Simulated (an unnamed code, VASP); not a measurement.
# Cross-check of Si2O between VASP and the unnamed code, part 2 of 2

Wanted: the spread between two codes on one cell, functional and k mesh. Of the first pair: The cell is taken from a series of runs on this material, whose earlier steps may have relaxed, scaled, displaced or heated it; both programs get it as it stands.

VASP 6.6.1 and the unnamed code.

So far. Step 2 (VASP: single point, PBE, pair 1): The run ends at a pressure of 1.01 GPa, with forces up to 0.11 eV/Å.

### Step 5. The unnamed code: relaxation, PBE

Level of this step: the unnamed code beside VASP: Kohn-Sham DFT, plane waves, PBE (unnamed code).

The two programs are compared at the cell with which this relaxation starts, whose forces are those of its first step.

The structure compared here is the start of the unnamed-code relaxation; VASP solves that cell, so the two are compared at the walk's first step.

Input file input.yaml:

```yaml
crystal:
  lattice:
    - [8.6787297957, 0.0, 0.0]
    - [0.0, 8.6787297957, 0.0]
    - [0.0, 0.0, 8.6787297957]
  atoms:
    - { symbol: Si, position: [0.8477717187, 0.8623730063, 0.4928604868] }
    - { symbol: Si, position: [0.1061524009, 0.1588869878, 0.8173053433] }
    - { symbol: Si, position: [0.1939587422, 0.1975709179, 0.0891631583] }
    - { symbol: Si, position: [1.1177268642, 0.8247916083, 0.4422608572] }
    - { symbol: Si, position: [0.81153021, 0.1366569999, 0.3685838107] }
    - { symbol: Si, position: [0.4995826118, 0.0454760737, 0.2436350229] }
    - { symbol: Si, position: [0.5811684836, 0.8309196502, 0.4143029763] }
    - { symbol: Si, position: [0.6149975827, 1.0218492635, -0.1720166484] }
    - { symbol: Si, position: [0.2114783532, 0.6698805116, 0.0100211687] }
    - { symbol: Si, position: [0.7291565266, 0.5185814592, 0.9032784601] }
    - { symbol: Si, position: [0.1213225165, 0.4572372451, 1.1414571946] }
    - { symbol: Si, position: [0.3488501817, 0.7134862154, 0.3484560689] }
    - { symbol: Si, position: [0.0845509192, 0.9052040253, 0.945268552] }
    - { symbol: Si, position: [0.7518490998, 1.221859447, 0.713119916] }
    - { symbol: Si, position: [0.3903070458, 1.0196289976, 0.9955894377] }
    - { symbol: Si, position: [0.063398554, 0.0235839093, 0.2683124821] }
    - { symbol: Si, position: [0.2209546212, 0.3353085269, 0.6651274052] }
    - { symbol: Si, position: [0.4614801551, 0.8924523082, 0.6497453279] }
    - { symbol: Si, position: [0.2461759153, 0.4532394954, 0.3773603537] }
    - { symbol: Si, position: [0.3992228926, 0.5790459607, 0.8370720248] }
    - { symbol: Si, position: [-0.1087746023, 0.3747858165, 1.2113409496] }
    - { symbol: Si, position: [-0.1509846136, 0.8504338363, 0.7856368324] }
    - { symbol: Si, position: [0.301527615, 0.1779655134, 0.3909061844] }
    - { symbol: Si, position: [0.2264779368, 1.0165134312, 0.6106876071] }
    - { symbol: O, position: [0.5561802128, 0.5680670017, 0.9576422973] }
    - { symbol: O, position: [0.3289122274, 0.7134777289, 0.1580047532] }
    - { symbol: O, position: [0.3551714601, 0.4129920394, 0.7690140347] }
    - { symbol: O, position: [-0.0030320442, 0.901040081, 1.1250828908] }
    - { symbol: O, position: [-0.3330510423, 0.129275913, 0.234720935] }
    - { symbol: O, position: [0.1364576826, 0.4575169902, 0.5455469015] }
    - { symbol: O, position: [0.8045386023, 0.4202737132, 0.0474962649] }
    - { symbol: O, position: [0.4225373643, 0.7062420676, 0.6947751227] }
    - { symbol: O, position: [0.7351009282, 0.2075972442, 0.5323447283] }
    - { symbol: O, position: [0.7277064585, 0.4091486524, -0.2469696981] }
    - { symbol: O, position: [0.8238846077, 0.6816343465, 0.8739150586] }
    - { symbol: O, position: [-0.075275054, 1.1676351729, 0.7572627263] }
kpoints:
  mp_grid: { grid: [2, 2, 2] }
scf:
  occupations: { method: fermi_dirac, width: 0.03 }
  n_extra_bands: 26
hamiltonian:
  xc: pbe
  pseudopotentials: { kind: paw, paw: { folder: soft_1 } }
output:
  forces: true
relax:
  f_tol: 0.05
  max_steps: 60
```

Launch:

```console
$ dft run input.yaml --threads 8 --pin off --max-ram 23552MiB --backend cpu --events-out ev --progress --plain --runs-dir out
```

Numbers of over 12 decimals in the logs are rounded to 6 here.

What it wrote:

```text
[...]
Crystal: 36 atoms, lattice volume = 653.685 Å³
Basis set: ecut = 420 eV, 12893 PW (Γ), exchange–correlation on 120×120×120 points (8 copies of the dense FFT grid, shifted against one another)
Bands: 110, of which v1, the nominal top of the filled ones, is band 84 counted from 1 (83 counted from 0)
Symmetry: 1 space group operations
[...]
k-points: 8
[...]
- { symbol: O, position: [-0.050000, 0.959402, 1.090290] }
    - { symbol: O, position: [-0.299428, 0.132624, 0.251522] }
    - { symbol: O, position: [0.149716, 0.422919, 0.546647] }
    - { symbol: O, position: [0.756916, 0.451515, 0.083894] }
    - { symbol: O, position: [0.391436, 0.717566, 0.693213] }
    - { symbol: O, position: [0.777222, 0.236478, 0.540070] }
    - { symbol: O, position: [0.682122, 0.365018, -0.202993] }
    - { symbol: O, position: [0.821092, 0.632544, 0.831141] }
    - { symbol: O, position: [-0.060564, 1.207813, 0.797198] }
[key lines of the parts left out:]
SCF converged after 10 iterations
Free energy (F): -22073.470832 eV
Fermi energy:    5.027691 eV
```

The job ended after 53 s (8 threads of Arm Neoverse V2, shared host; peak memory 2.9 GiB).

### Step 6. VASP: single point, PBE, start cell, pair 2

The same cell, functional, mesh and smearing now go to VASP, with its own data sets.

Input file INCAR:

```
SYSTEM = Si2O
PREC = Accurate
ENCUT = 520
EDIFF = 1E-06
NELM = 120
ISMEAR = -1
SIGMA = 0.03
LREAL = Auto
ALGO = Normal
GGA = PE
NBANDS = 112
LORBIT = 11
LWAVE = .FALSE.
LCHARG = .FALSE.
ISIF = 2
LASPH = .TRUE.
GGA_COMPAT = .FALSE.
EFERMI = MIDGAP
KPAR = 4
```

Input file POSCAR:

```
Si2O
1.0
    8.6787297957      0.0000000000      0.0000000000
    0.0000000000      8.6787297957      0.0000000000
    0.0000000000      0.0000000000      8.6787297957
Si O
24 12
Direct
    0.8477717561      0.8623729712      0.4928604877
    0.1061524004      0.1588869607      0.8173053162
    0.1939587981      0.1975709626      0.0891631631
    0.1177268135      0.8247916652      0.4422608020
    0.8115301623      0.1366569795      0.3685837761
    0.4995825544      0.0454761249      0.2436350768
    0.5811684565      0.8309196357      0.4143030241
    0.6149976005      0.0218493038      0.8279833530
    0.2114782973      0.6698805167      0.0100211669
    0.7291564721      0.5185814176      0.9032784963
    0.1213224775      0.4572373024      0.1414572447
    0.3488501280      0.7134862066      0.3484560611
    0.0845509674      0.9052040085      0.9452685120
    0.7518490786      0.2218594483      0.7131199088
    0.3903070011      0.0196290481      0.9955894703
    0.0633985633      0.0235838659      0.2683125359
    0.2209545688      0.3353085150      0.6651274018
    0.4614802044      0.8924522577      0.6497453121
    0.2461758864      0.4532394823      0.3773604061
    0.3992229372      0.5790459109      0.8370720337
    0.8912254417      0.3747858358      0.2113409736
    0.8490153478      0.8504337816      0.7856368571
    0.3015276500      0.1779655591      0.3909061671
    0.2264779578      0.0165133848      0.6106876380
    0.5561802376      0.5680670001      0.9576423274
    0.3289121873      0.7134776800      0.1580048040
    0.3551714447      0.4129920028      0.7690140328
    0.9969679895      0.9010400351      0.1250828439
    0.6669489582      0.1292759455      0.2347209843
    0.1364576416      0.4575169516      0.5455468843
    0.8045385862      0.4202737135      0.0474962362
    0.4225374089      0.7062420590      0.6947751735
    0.7351008904      0.2075971994      0.5323447220
    0.7277064903      0.4091486984      0.7530303339
    0.8238846200      0.6816343105      0.8739150980
    0.9247249292      0.1676351538      0.7572627740
```

Input file KPOINTS:

```
Automatic mesh
0
Gamma
2 2 2
0 0 0
```

PAW data sets: Si and O (PBE family, release 64).

Launch:

```console
$ mpirun -np 4 vasp_std
```

What it wrote:

```text
[... set-up lines as in an earlier step ...]
 entering main loop
       N       E                     dE             d eps       ncg     rms          rms(c)
DAV:   1     0.863400182438E+03    0.86340E+03   -0.73829E+04  1792   0.129E+03
DAV:   2    -0.136164542363E+03   -0.99956E+03   -0.95386E+03  2232   0.256E+02
DAV:   3    -0.240247261705E+03   -0.10408E+03   -0.10279E+03  2096   0.859E+01
DAV:   4    -0.242985800168E+03   -0.27385E+01   -0.27241E+01  2176   0.149E+01
[...]
DAV:  17    -0.221798707764E+03   -0.71236E-05   -0.61416E-05  1984   0.278E-02    0.125E-02
DAV:  18    -0.221798706039E+03    0.17249E-05   -0.13804E-05  2488   0.163E-02    0.703E-03
DAV:  19    -0.221798706203E+03   -0.16393E-06   -0.89467E-06  1912   0.999E-03
   1 F= -.22179871E+03 E0= -.22178716E+03  d E =-.230856E-01
```

OUTCAR, selected parts (step 6):

```text
  Total        6.4043088      4.3647914      0.2262036      8.6601997      3.0783935     -0.3082961
  in kB       15.6969165     10.6980734      0.5544234     21.2260894      7.5451210     -0.7556315
  external PRESSURE =       8.9831378 kB  Pullay stress =       0.0000000 kB

 POSITION                                       TOTAL-FORCE (eV/Angst)
 -----------------------------------------------------------------------------------
      7.35758      7.48430      4.27740        -0.315160     -0.220457      0.493602
      0.92127      1.37894      7.09317        -0.507430     -0.677484      0.371461
      1.68332      1.71466      0.77382        -0.025355     -0.034956     -0.635704
      1.02172      7.15814      3.83826        -0.210434      0.508050      0.452248
      7.04305      1.18601      3.19884        -0.352948      0.290578     -0.469314
      4.33574      0.39468      2.11444        -0.566629     -1.225438      0.972921
      5.04380      7.21133      3.59562        -0.440622      0.536006     -0.420440
      5.33740      0.18962      7.18584         0.038842     -0.678019      0.377702
      1.83536      5.81371      0.08697         0.612981      0.240318     -0.432952
      6.32815      4.50063      7.83931         0.531880      0.689921      1.080728
      1.05293      3.96824      1.22767         0.936192     -0.390752      0.197877
      3.02758      6.19215      3.02416        -0.045911     -1.494693     -0.249623
      0.73380      7.85602      8.20373        -0.384527     -0.788351      0.938828
      6.52510      1.92546      6.18898        -0.389739      0.878196      1.405014
[...]
-----------------------------------------------------------------------------------
    total drift:                               -0.010046     -0.009186      0.009202

  FREE ENERGIE OF THE ION-ELECTRON SYSTEM (eV)
  ---------------------------------------------------
  free  energy   TOTEN  =      -221.7987062031 eV

  energy  without entropy=     -221.7756205863  energy(sigma->0) =     -221.78716339

[... 1 part as in an earlier step ...]

[... 2 further parts left out ...]
[key lines of the parts left out:]
E-fermi :   4.3686
```

The run ends at a pressure of 0.90 GPa, with forces up to 2.8 eV/Å.

### Step 7. Side by side

What differs besides the data sets and the points named for the pairs above, as far as they apply: the cutoff is 420 eV in the unnamed code and 520 eV in VASP (PREC = Accurate, projectors in real space). Total energies have different zeros and are not compared.

Forces on 9 of the 36 atoms, those with the largest forces and the largest differences (eV/Å; atoms numbered as in POSCAR):

| atom | unnamed code x, y, z | VASP x, y, z |
| --- | --- | --- |
| Si6 | -0.509, -1.195, 0.990 | -0.567, -1.225, 0.973 |
| Si12 | -0.062, -1.497, -0.292 | -0.046, -1.495, -0.250 |
| Si14 | -0.346, 0.890, 1.382 | -0.390, 0.878, 1.405 |
| Si17 | 0.026, 0.245, -0.889 | 0.020, 0.156, -0.841 |
| Si20 | 0.882, 2.219, 1.504 | 0.851, 2.225, 1.547 |
| O25 | -1.304, -0.233, -1.591 | -1.332, -0.225, -1.582 |
| O29 | 1.909, 0.816, 0.494 | 1.932, 0.835, 0.485 |
| O30 | 0.035, -0.145, 0.158 | -0.008, -0.101, 0.138 |
| O33 | 0.077, 0.150, -2.643 | 0.085, 0.137, -2.672 |

The forces differ by 22 meV/Å r.m.s., which is 3.1 % of the r.m.s. force of 0.706 eV/Å (both taken over all components).

### Step 8. The unnamed code: relaxation, PBE

This run makes the geometry at which the two programs are then compared.

The structure compared here is the end of the unnamed-code relaxation.

This is the run of step 5 again, met here at its other cell.

### Step 9. VASP: single point, PBE, relaxed atoms in a fixed cell, pair 3

The same cell, functional, mesh and smearing now go to VASP, with its own data sets.

INCAR is that of step 6.

Input file POSCAR:

```
Si2O
1.0
    8.6787297957      0.0000000000      0.0000000000
    0.0000000000      8.6787297957      0.0000000000
    0.0000000000      0.0000000000      8.6787297957
Si O
24 12
Direct
    0.8404262444      0.8663283848      0.5008049334
    0.1139826146      0.1280772690      0.8036196188
    0.2289908988      0.1891852889      0.0527679297
    0.1009197568      0.8338369311      0.4091691073
    0.8407316374      0.1548684321      0.3791554104
    0.5324016571      0.0438226661      0.2718408809
    0.5768447002      0.8200198608      0.4145938834
    0.6217894250      0.9963499423      0.8263958957
    0.2030635983      0.6802686755      0.0231363308
    0.7040040198      0.5098736053      0.9125627249
    0.1221512568      0.4391310554      0.1276767289
    0.3395235970      0.6881563533      0.3463620418
    0.0390711026      0.8878100167      0.9353394816
    0.7636213166      0.2100455676      0.7278687344
    0.4281839853      0.0118702410      0.0256381749
    0.0617580058      0.0406081502      0.2294475098
    0.2701706682      0.3162311475      0.6559065842
    0.4531359570      0.8942660998      0.6414305682
    0.2414174125      0.4328911954      0.3715943215
    0.3793483399      0.6045854003      0.8422435787
    0.8771882475      0.3990585339      0.2218743043
    0.8277246177      0.8176392872      0.7759316119
    0.3685836316      0.1996612451      0.4282460430
    0.2173194950      0.0164826335      0.5675012746
    0.5415814193      0.5988823519      0.9378478888
    0.3338253910      0.7283135854      0.1584022359
    0.3527424701      0.4284877484      0.7799712051
    0.9499995872      0.9594019610      0.0902897989
    0.7005719924      0.1326241151      0.2515221152
    0.1497161911      0.4229190756      0.5466470254
    0.7569157625      0.4515153277      0.0838944392
    0.3914355504      0.7175664767      0.6932126734
    0.7772220999      0.2364784412      0.5400696887
    0.6821220781      0.3650177305      0.7970072191
    0.8210920310      0.6325441956      0.8311406660
    0.9394363753      0.2078131660      0.7971983584
```

KPOINTS is that of step 6.

Launch:

```console
$ mpirun -np 4 vasp_std
```

What it wrote:

```text
[... set-up lines as in an earlier step ...]
 entering main loop
       N       E                     dE             d eps       ncg     rms          rms(c)
DAV:   1     0.857758243411E+03    0.85776E+03   -0.73843E+04  1792   0.129E+03
DAV:   2    -0.138882446464E+03   -0.99664E+03   -0.94839E+03  2216   0.254E+02
DAV:   3    -0.243000989080E+03   -0.10412E+03   -0.10297E+03  2128   0.860E+01
DAV:   4    -0.245591838237E+03   -0.25908E+01   -0.25799E+01  2176   0.146E+01
[...]
DAV:  17    -0.224274807895E+03   -0.49441E-05   -0.67582E-05  2000   0.309E-02    0.112E-02
DAV:  18    -0.224274807075E+03    0.81976E-06   -0.15138E-05  2304   0.171E-02    0.570E-03
DAV:  19    -0.224274807498E+03   -0.42236E-06   -0.78263E-06  1832   0.885E-03
   1 F= -.22427481E+03 E0= -.22427352E+03  d E =-.257571E-02
```

OUTCAR, selected parts (step 9):

```text
  Total        6.3161114      3.5070754      3.4563470      4.1431934      4.4135225      4.2093693
  in kB       15.4807453      8.5958174      8.4714826     10.1549383     10.8175130     10.3171350
  external PRESSURE =      10.8493484 kB  Pullay stress =       0.0000000 kB

 POSITION                                       TOTAL-FORCE (eV/Angst)
 -----------------------------------------------------------------------------------
      7.29383      7.51863      4.34635         0.007791      0.006349      0.008865
      0.98922      1.11155      6.97440         0.030770      0.008133      0.003127
      1.98735      1.64189      0.45796         0.007271     -0.018446     -0.012510
      0.87586      7.23665      3.55107        -0.014794      0.002595      0.017096
      7.29648      1.34406      3.29059         0.019843      0.015537     -0.013747
      4.62057      0.38033      2.35923        -0.013923     -0.015210     -0.014689
      5.00628      7.11673      3.59815        -0.016190      0.006213      0.015190
      5.39634      8.64705      7.17207        -0.015856     -0.005284     -0.006551
      1.76233      5.90387      0.20079        -0.027318     -0.006632     -0.038003
      6.10986      4.42506      7.91989         0.005344     -0.005476      0.024279
      1.06012      3.81110      1.10807        -0.012396      0.003626      0.025795
      2.94663      5.97232      3.00598         0.013054     -0.002429      0.084590
      0.33909      7.70506      8.11756         0.004282     -0.002467     -0.071237
      6.62726      1.82293      6.31698        -0.040740      0.026562      0.015713
[...]
-----------------------------------------------------------------------------------
    total drift:                               -0.003956      0.007331      0.010207

  FREE ENERGIE OF THE ION-ELECTRON SYSTEM (eV)
  ---------------------------------------------------
  free  energy   TOTEN  =      -224.2748074977 eV

  energy  without entropy=     -224.2722317890  energy(sigma->0) =     -224.27351964

[... 2 parts as in an earlier step ...]

[... 1 further part left out ...]
[key lines of the parts left out:]
E-fermi :   4.3114
```

The run ends at a pressure of 1.08 GPa, with forces up to 0.12 eV/Å.

### Step 10. Differences

The two programs side by side:

| quantity | unnamed code | VASP | difference |
| --- | --- | --- | --- |
| gap on the k mesh (eV) | 0.212 | 0.210 | +0.002 |

Forces on 8 of the 36 atoms, those with the largest forces and the largest differences (eV/Å; atoms numbered as in POSCAR):

| atom | unnamed code x, y, z | VASP x, y, z |
| --- | --- | --- |
| Si12 | -0.001, 0.007, 0.029 | 0.013, -0.002, 0.085 |
| Si13 | -0.010, 0.024, -0.009 | 0.004, -0.002, -0.071 |
| Si16 | -0.015, 0.030, 0.002 | 0.000, 0.053, 0.046 |
| Si17 | 0.011, -0.022, 0.014 | 0.032, -0.106, 0.040 |
| Si19 | 0.011, 0.005, -0.018 | 0.031, 0.012, -0.074 |
| Si20 | -0.012, 0.015, -0.027 | -0.059, 0.008, 0.017 |
| O28 | 0.005, -0.049, 0.026 | -0.028, -0.045, 0.044 |
| O30 | -0.003, 0.030, -0.019 | -0.053, 0.053, -0.017 |

The forces differ by 22 meV/Å r.m.s., which is 82.1 % of the r.m.s. force of 0.027 eV/Å (both taken over all components). A gap on the mesh is an upper bound, since the band edges may lie between its points.

### Step 11. Summary of results

| Property | Result |
| --- | --- |
| r.m.s. force difference (single point, PBE, pair 1) | 20 meV/Å |
| r.m.s. force difference (single point, PBE, start cell, pair 2) | 3.1 % of the r.m.s. force |
| r.m.s. force difference (single point, PBE, relaxed atoms in a fixed cell, pair 3) | 22 meV/Å |

**Reading.** The r.m.s. force difference is 22 meV/Å (single point, PBE, relaxed atoms in a fixed cell, pair 3), beyond the 12 meV/Å picked in this series as the mark of a large difference. What causes the difference of the single point, PBE, pair 1 pair stays open here. What causes the difference of the single point, PBE, start cell, pair 2 pair stays open here. What causes the difference of the single point, PBE, relaxed atoms in a fixed cell, pair 3 pair stays open here. Pairs 1 and 3 hold one cell, so they aren't independent. Such differences can come from data sets, numerical settings and the points named under the comparisons, not from the functional's error against experiment.

[Lines on the potential files, build, host, timing and source positions are cut from VASP's logs without a mark.]

[Logs are printed without paths, hosts, clocks, repeated set-up lines and the standing remarks that a program may print on its own settings, such as how far it seeks lower states.]

[Hosts, paths, dates, database ids (printed as entryN), source tags and the programs' standing remarks are cut or masked in the printed files.]

[VASP runs that did not converge can be left out without a line of their own.]
